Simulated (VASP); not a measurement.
F on the O site in a 72-atom supercell of TiO$_{2}$ (space group P4_2/mnm). Method: HSE06 screened hybrid, VASP's PBE PAW potentials (set 64) (plane waves; VASP 6.6.1). Numerical set-up: PREC = Normal, LREAL = Auto, EDIFF = 1E-5, 400 eV cut-off, 1×1×1 Γ-centred mesh, Gaussian smearing of 0.050 eV, potentials Ti O F.

The supercell is sampled at Γ alone, which is coarse: total energies, pressure and levels can be off, energies of defects by several tenths of an eV.

The cell is small, and no image-charge or alignment corrections are applied, so charged states are rough. Cells without a magnetic element ran without spin where the electron count is even or the host is a metal, so triplet states are missed. The geometries are those relaxed with PBE.

| charge q | E(defect, q) − E(host) (eV) |
|---|---|
| +1 | -0.657 |
| 0 | 2.898 |

In the host supercell the valence-band maximum lies at 0.633 eV and the gap is 3.05 eV.

Problem. With the elements' solids or diatomic molecules as reservoirs (μ(O) = -7.001 eV, μ(F) = -3.250 eV), what is the formation energy of the neutral defect?

Solution. E_f = 2.898 − (-3.250) + (-7.001) = -0.85 eV.

Problem. Which of these charge states are stable as the Fermi level moves from the valence to the conduction band, and where are the transition levels above the valence-band maximum?

Solution. With E_f(q) = E(q) − E(host) + q(E_VBM + E_F) + const, the lowest state runs +1 → 0, with ε(+1/0) = 2.92 eV. Negative states are not part of this set.

Runs of the series that failed, ran out of time, didn't relax or are held back are left out.

The cell's shape comes from a PBE relaxation. The neutral defect ran spin-polarised with one unpaired electron; the host and the +1 state ran without spin. In the neutral cell that electron is spread over several Ti atoms. A small polaron, with the electron localised on one Ti atom and the lattice relaxed around it, was not tried; if it is lower, the neutral formation energy and ε(+1/0) come out too high here. In the +1 cell the Ti atoms also moved along c against the O atoms, while the host was held at its symmetric structure, which adds to the uncertainty of the level.
